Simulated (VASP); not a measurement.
Method: PBEsol GGA, VASP's PBE PAW potentials (set 64) (plane waves; VASP).

The input files of a VASP run:

POSCAR:
```
MoP
3.2052160
  1.0000000952   0.0000000063   0.0000000000
 -0.5000001927   0.8660256869   0.0000000000
  0.0000000000   0.0000000000   0.9901193954
Mo P
1 1
Cartesian
  0.0000000000   0.0000000000   0.0000000000
  0.5000004993   0.2886749445   0.4950596977
```

**INCAR**
```
SYSTEM=MoP
PREC=Accurate; ENCUT=530; LREAL=.FALSE.
LASPH=.TRUE.
EDIFF=1E-7; NELM=100; ALGO=Normal
LMAXMIX=4
ISMEAR=1; SIGMA=0.1
GGA=PS
IBRION=6; NSW=1; ISIF=3
POTIM=0.015; NFREE=2
LWAVE=.FALSE.; LCHARG=.FALSE.
```

File KPOINTS:
```
Regular mesh
0
G
12 12 10
0 0 0
```

POTCAR, in this order: Mo_sv P (PBE.64 set). Program: vasp_std.

Output of the run:

### OUTCAR
```


   1 f  =   12.313925 THz    77.370675 2PiTHz  410.748339 cm-1    50.926281 meV

   2 f  =   12.313922 THz    77.370653 2PiTHz  410.748222 cm-1    50.926266 meV

   3 f  =   12.278542 THz    77.148354 2PiTHz  409.568071 cm-1    50.779946 meV

   4 f/i=    0.000999 THz     0.006280 2PiTHz    0.033339 cm-1     0.004134 meV

   5 f/i=    0.003179 THz     0.019971 2PiTHz    0.106024 cm-1     0.013145 meV

   6 f/i=    0.003179 THz     0.019971 2PiTHz    0.106024 cm-1     0.013145 meV

 ELASTIC MODULI CONTR FROM IONIC RELAXATION (kBar)
 Direction    XX          YY          ZZ          XY          YZ          ZX
 --------------------------------------------------------------------------------
 XX        -201.4885    201.4886      0.0000      0.0000      0.0000      0.0000
 YY         201.4886   -201.4887     -0.0000      0.0000      0.0000     -0.0000
 ZZ           0.0000     -0.0000     -0.0000      0.0000      0.0000     -0.0000
 XY           0.0000      0.0000      0.0000   -201.4886      0.0000      0.0000
 YZ           0.0000      0.0000      0.0000      0.0000      0.0000      0.0000
 ZX           0.0000     -0.0000     -0.0000      0.0000      0.0000     -0.0000
 --------------------------------------------------------------------------------

 TOTAL ELASTIC MODULI (kBar)
 Direction    XX          YY          ZZ          XY          YZ          ZX
 --------------------------------------------------------------------------------
 XX        3721.5006   1278.2073   1667.4855     -0.0006     -0.0000     -0.0000
 YY        1278.2073   3721.5041   1667.4863     -0.0006      0.0000     -0.0000
 ZZ        1667.4855   1667.4863   5224.0000     -0.0003     -0.0000     -0.0000
 XY          -0.0006     -0.0006     -0.0003   1221.6476     -0.0000      0.0000
 YZ           0.0000     -0.0000     -0.0000      0.0000   1844.6191     -0.0003
 ZX           0.0000     -0.0000     -0.0000      0.0000     -0.0003   1844.6181
 --------------------------------------------------------------------------------
```
(Selected blocks of OUTCAR.)

Finite-difference elastic constants of metals are sensitive to mesh and smearing; shear constants can be off by tens of GPa.

The structure was generated: MoP was put into the WC type (P-6m2), which need not be its known phase. It was relaxed first, which changed the volume by -9 %. The electron count is odd and the run is not spin-polarised, which forces a metal.
